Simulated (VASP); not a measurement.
# BeHg (Pm-3m) in VASP: single point with LDA

Aim: the single point of BeHg with LDA.

All numbers are computed with VASP 6.6.1; they aren't measurements. Logs are shortened: lines on timing, memory, paths and dates and some standing lists are left out, and cuts for length are marked.

### Step 1. The crystal as given

Symmetry: Pm-3m, No. 221, cubic system. The conventional cell has a = 2.938 Å, b = 2.938 Å, c = 2.938 Å, α = 90.00°, β = 90.00°, γ = 90.00°. Around Be (site symmetry m-3m) lie 8 Hg at 2.54 Å. Hg (site symmetry m-3m) has 8 Be at 2.54 Å as nearest neighbours.

The cell was built by a generator and needn't be a form met in nature.

### Step 2. Single point, LDA

Contents of INCAR:

```
PREC = Accurate ; ENCUT = 520
EDIFF = 1E-6 ; ISMEAR = 0
SIGMA = 0.1 ; LREAL = F
LASPH = T ; NELM = 60
ALGO = Fast ; ISIF = 2
LWAVE = F ; LCHARG = T
GGA = CA ; LELF = T
LVHAR = T ; NBANDS = 14
```

Contents of KPOINTS:

```
regular mesh
0
Gamma
  6 6 6
```

Contents of POSCAR:

```
BeHg
1.0
    2.9375300000      0.0000000000      0.0000000000
    0.0000000000      2.9375300000      0.0000000000
    0.0000000000      0.0000000000      2.9375300000
Be Hg
1 1
Direct
    0.5000000000      0.5000000000      0.5000000000
    0.0000000000      0.0000000000      0.0000000000
```

Potentials or basis: VASP PAW LDA potentials, release 64 (Be, Hg).

Started as:

```sh
> cat potpaw_LDA.64/Be/POTCAR potpaw_LDA.64/Hg/POTCAR > POTCAR
> mpirun -np 1 vasp_std > vasp.out
```

OUTCAR:

```text
PREC = Accurate
   ENCUT = 520
   EDIFF = 1E-6
   ISMEAR = 0
   LREAL = F
   LASPH = T
   NELM = 60
   ISIF = 2
   GGA = CA

 ion  position               nearest neighbor table
   1  0.500  0.500  0.500-   2 2.54   2 2.54   2 2.54   2 2.54   2 2.54   2 2.54   2 2.54   2 2.54

   2  0.000  0.000  0.000-   1 2.54   1 2.54   1 2.54   1 2.54   1 2.54   1 2.54   1 2.54   1 2.54

  LATTYP: Found a simple cubic cell.
 ALAT       =     2.9375300000

  Lattice vectors:

 A1 = (   2.9375300000,   0.0000000000,   0.0000000000)
 A2 = (   0.0000000000,   2.9375300000,   0.0000000000)
 A3 = (   0.0000000000,   0.0000000000,   2.9375300000)

Analysis of symmetry for initial positions (statically):
=====================================================================
 Subroutine PRICEL returns:
 Original cell was already a primitive cell.

 Routine SETGRP: Setting up the symmetry group for a
 simple cubic supercell.

 Subroutine GETGRP returns: Found 48 space group operations
 (whereof 48 operations were pure point group operations)
 out of a pool of 48 trial point group operations.

The static configuration has the point symmetry O_h .

Analysis of symmetry for dynamics (positions and initial velocities):
=====================================================================
 Subroutine PRICEL returns:
 Original cell was already a primitive cell.

 Routine SETGRP: Setting up the symmetry group for a
 simple cubic supercell.

 Subroutine GETGRP returns: Found 48 space group operations
 (whereof 48 operations were pure point group operations)
 out of a pool of 48 trial point group operations.

The dynamic configuration has the point symmetry O_h .

 Subroutine INISYM returns: Found 48 space group operations
 (whereof 48 operations are pure point group operations),
 and found     1 'primitive' translations

----------------------------------------------------------------------------------------

                                     Primitive cell

  volume of cell :      25.3482

  direct lattice vectors                    reciprocal lattice vectors
     2.937530000  0.000000000  0.000000000     0.340422055  0.000000000  0.000000000
     0.000000000  2.937530000  0.000000000     0.000000000  0.340422055  0.000000000
     0.000000000  0.000000000  2.937530000     0.000000000  0.000000000  0.340422055

  length of vectors
     2.937530000  2.937530000  2.937530000     0.340422055  0.340422055  0.340422055

  position of ions in fractional coordinates (direct lattice)
     0.500000000  0.500000000  0.500000000
     0.000000000  0.000000000  0.000000000

  ion indices of the primitive-cell ions
   primitive index   ion index
                 1           1
                 2           2

----------------------------------------------------------------------------------------

 KPOINTS: regular mesh

Automatic generation of k-mesh.
 Grid dimensions read from file:
 generate k-points for:    6    6    6

 Generating k-lattice:

  Cartesian coordinates                     Fractional coordinates (reciprocal lattice)
     0.056737009  0.000000000  0.000000000     0.166666667  0.000000000  0.000000000
     0.000000000  0.056737009  0.000000000     0.000000000  0.166666667  0.000000000
     0.000000000  0.000000000  0.056737009     0.000000000  0.000000000  0.166666667

  Length of vectors
     0.056737009  0.056737009  0.056737009

  Shift w.r.t. Gamma in fractional coordinates (k-lattice)
     0.000000000  0.000000000  0.000000000

 Subroutine IBZKPT returns following result:
 ===========================================

 Found     20 irreducible k-points:

 Following reciprocal coordinates:
            Coordinates               Weight
  0.000000  0.000000  0.000000      1.000000
  0.166667  0.000000  0.000000      6.000000
  0.333333  0.000000  0.000000      6.000000
  0.500000  0.000000  0.000000      3.000000
  0.166667  0.166667  0.000000     12.000000
  0.333333  0.166667  0.000000     24.000000
[... 12 lines left out ...]
  0.500000  0.500000  0.333333      6.000000
  0.500000  0.500000  0.500000      1.000000
   k-points           NKPTS =     20   k-points in BZ     NKDIM =     20   number of bands    NBANDS=     14
   number of dos      NEDOS =    301   number of ions     NIONS =      2
   total plane-waves  NPLWV =  13824
   dimension x,y,z NGX =    24 NGY =   24 NGZ =   24
   dimension x,y,z NGXF=    48 NGYF=   48 NGZF=   48
   ions per type =               1   1
   NGX,Y,Z   is equivalent  to a cutoff of  13.58, 13.58, 13.58 a.u.
   NGXF,Y,Z  is equivalent  to a cutoff of  27.17, 27.17, 27.17 a.u.
 SYSTEM =  unknown system
   PREC   = accura    normal or accurate (medium, high low for compatibility)
   ISTART =      0    job   : 0-new  1-cont  2-samecut
   ICHARG =      2    charge: 1-file 2-atom 10-const
   ISPIN  =      1    spin polarized calculation?
   LNONCOLLINEAR =      F non collinear calculations
   LSORBIT =      F    spin-orbit coupling
   LASPH  =      T    aspherical Exc in radial PAW
   ENCUT  =  520.0 eV  38.22 Ry    6.18 a.u.   5.46  5.46  5.46*2*pi/ulx,y,z
   NELM   =     60;   NELMIN=  2; NELMDL= -5     # of ELM steps
   EDIFF  = 0.1E-05   stopping-criterion for ELM
   LREAL  =      F    real-space projection
   EDIFFG = 0.1E-04   stopping-criterion for IOM
   NSW    =      0    number of steps for IOM
   IBRION =     -1    ionic relax: 0-MD 1-quasi-New 2-CG
   NFREE  =      0    steps in history (QN), initial steepest desc. (CG)
   ISIF   =      2    stress and relaxation
   ISYM   =      2    0-nonsym 1-usesym 2-fastsym
   POTIM  = 0.5000    time-step for ionic-motion
   TEBEG  =    0.0;   TEEND  =   0.0 temperature during run
   PSTRESS=    0.0 pullay stress
   NELECT =      14.0000    total number of electrons
   NUPDOWN=      -1.0000    fix difference up-down
   EMIN   =  10.00;   EMAX   =-10.00  energy-range for DOS
   EFERMI =   0.00;   METHOD = LEGACY
   ISMEAR =     0;   SIGMA  =   0.10  broadening in eV -4-tet -1-fermi 0-gaus
   EFERMI_NEDOS =   21; number of points for ismear=-14 and -15
   IALGO  =     68    algorithm
   IMIX   =      4    mixing-type and parameters
     AMIX     =   0.40;   BMIX     =  1.00
     AMIX_MAG =   1.60;   BMIX_MAG =  1.00
  volume/ion in A,a.u.               =      12.67        85.53
  Fermi-wavevector in a.u.,A,eV,Ry     =   1.343183  2.538248 24.546824  1.804141
  Thomas-Fermi vector in A             =   2.471277
   LORBIT       =      0    0 simple, 1 ext, 2 COOP (PROOUT), +10 PAW based schemes
   GGA     = CA    functional components
   LHFCALC =     F    Hartree Fock is set to
   AEXX    =    0.0000 exact exchange contribution
   IVDW    =     0    specifies the selected vdW correction
   LEPSILON=     F    determine dielectric tensor
   LRPA    =     F    only Hartree local field effects (RPA)
 non-spin polarized calculation
 RMM-DIIS sequential band-by-band and
 Gauss-broadening in eV      SIGMA  =   0.10
  energy-cutoff  :      520.00
  volume of cell :       25.35
 maximum number of plane-waves:       696
 NGX is ok and might be reduce to    24
   NGX = 11   NGY = 11   NGZ = 11

 number of electron      13.9999999 magnetization

 Free energy of the ion-electron system (eV)
  ---------------------------------------------------
  ext. energy  EPLUGINS =         0.00000000
  ---------------------------------------------------
  free energy    TOTEN  =        -4.07565993 eV

  energy without entropy =       -4.06733999  energy(sigma->0) =       -4.07149996

 E-fermi :   7.6656     XC(G=0): -12.1813

 val. band max:        7.6266978289   @ k =   0.3333   0.3333   0.0000
 cond. band min:       7.6814451077   @ k =   0.1667   0.1667   0.0000
 fundamental gap:      0.0547472788
 Fermi energy:         7.6655854334

 k-point     1 :       0.0000    0.0000    0.0000
  band No.  band energies     occupation
      1      -5.8542      2.00000
      2      -3.3234      2.00000
      3      -3.3234      2.00000
      4      -0.9472      2.00000
      5      -0.9472      2.00000
      6      -0.9472      2.00000
      7       9.5480      0.00000
      8       9.5480      0.00000
      9       9.5480      0.00000
     10      16.7334      0.00000
     11      18.0046      0.00000
     12      18.0046      0.00000
     13      26.2542      0.00000
     14      26.2543      0.00000

 k-point     2 :       0.1667    0.0000    0.0000
  band No.  band energies     occupation
      1      -5.3684      2.00000
      2      -3.2542      2.00000
      3      -3.0049      2.00000
      4      -1.2302      2.00000
      5      -1.2302      2.00000
      6      -0.9233      2.00000
      7       7.4499      1.99771
      8      10.3369      0.00000
      9      10.3369      0.00000
     10      16.8993      0.00000
     11      17.5435      0.00000
     12      19.9602      0.00000
     13      23.6683      0.00000
     14      23.6683      0.00000

 k-point     3 :       0.3333    0.0000    0.0000
  band No.  band energies     occupation
      1      -4.4005      2.00000
      2      -3.1117      2.00000
      3      -1.8352      2.00000
      4      -1.7347      2.00000
      5      -1.7347      2.00000
      6      -0.8751      2.00000
      7       3.9988      2.00000
      8      12.3163      0.00000
      9      12.3163      0.00000
     10      16.6458      0.00000
     11      16.9479      0.00000
     12      19.7540      0.00000
     13      19.7540      0.00000
     14      20.1081      0.00000
[... 256 lines left out ...]
 k-point    19 :       0.5000    0.5000    0.3333
  band No.  band energies     occupation
      1      -3.5790      2.00000
      2      -3.1601      2.00000
      3      -3.1601      2.00000
      4      -0.8231      2.00000
      5      -0.0267      2.00000
      6       6.2111      2.00000
      7       6.2111      2.00000
      8       6.5742      2.00000
      9       9.1928      0.00000
     10      10.9118      0.00000
     11      13.0203      0.00000
     12      13.0203      0.00000
     13      13.9719      0.00000
     14      30.0760      0.00000

 k-point    20 :       0.5000    0.5000    0.5000
  band No.  band energies     occupation
      1      -3.4982      2.00000
      2      -3.4982      2.00000
      3      -3.4982      2.00000
      4      -0.0133      2.00000
      5      -0.0133      2.00000
      6       8.5596      0.00000
      7       8.5596      0.00000
      8       8.5596      0.00000
      9       9.2571      0.00000
     10       9.9728      0.00000
     11      10.2373      0.00000
     12      10.2373      0.00000
     13      10.2373      0.00000
     14      33.4441      0.00000

------------------------ aborting loop because EDIFF is reached ----------------------------------------

  FORCE on cell =-STRESS in cart. coord.  units (eV):
  Direction    XX          YY          ZZ          XY          YZ          ZX
  --------------------------------------------------------------------------------------
  -------------------------------------------------------------------------------------
  Total        3.0122961      3.0122961      3.0122961      0.0000000      0.0000000      0.0000000
  in kB      190.3975313    190.3975313    190.3975313      0.0000000      0.0000000      0.0000000
  external PRESSURE =     190.3975313 kB  Pullay stress =       0.0000000 kB

 VOLUME and BASIS-vectors are now :
 -----------------------------------------------------------------------------
  energy-cutoff  :      520.00
  volume of cell :       25.35
      direct lattice vectors                 reciprocal lattice vectors
     2.937530000  0.000000000  0.000000000     0.340422055  0.000000000  0.000000000
     0.000000000  2.937530000  0.000000000     0.000000000  0.340422055  0.000000000
     0.000000000  0.000000000  2.937530000     0.000000000  0.000000000  0.340422055

 POSITION                                       TOTAL-FORCE (eV/Angst)
 -----------------------------------------------------------------------------------
      1.46877      1.46877      1.46877         0.000000      0.000000      0.000000
      0.00000      0.00000      0.00000         0.000000      0.000000      0.000000
 -----------------------------------------------------------------------------------
    total drift:                                0.000000      0.000000      0.000000

  FREE ENERGIE OF THE ION-ELECTRON SYSTEM (eV)
  ---------------------------------------------------
  free  energy   TOTEN  =        -4.0756599334 eV

  energy  without entropy=       -4.0673399857  energy(sigma->0) =       -4.07149996
```

It took 4.6 s on 1 thread of Intel Xeon Platinum 8488C (Sapphire Rapids), shared host; peak memory 0.13 GiB.

What came out:

| Property | Result |
| --- | --- |
| Free energy | -4.0757 eV |
| Pressure | 19.0 GPa |
| Band gap on the k mesh | none (metal or under the smearing width) |

Caveat: so large a pressure means that the cell lies far from this level's equilibrium, or that cutoff or potentials fall short.
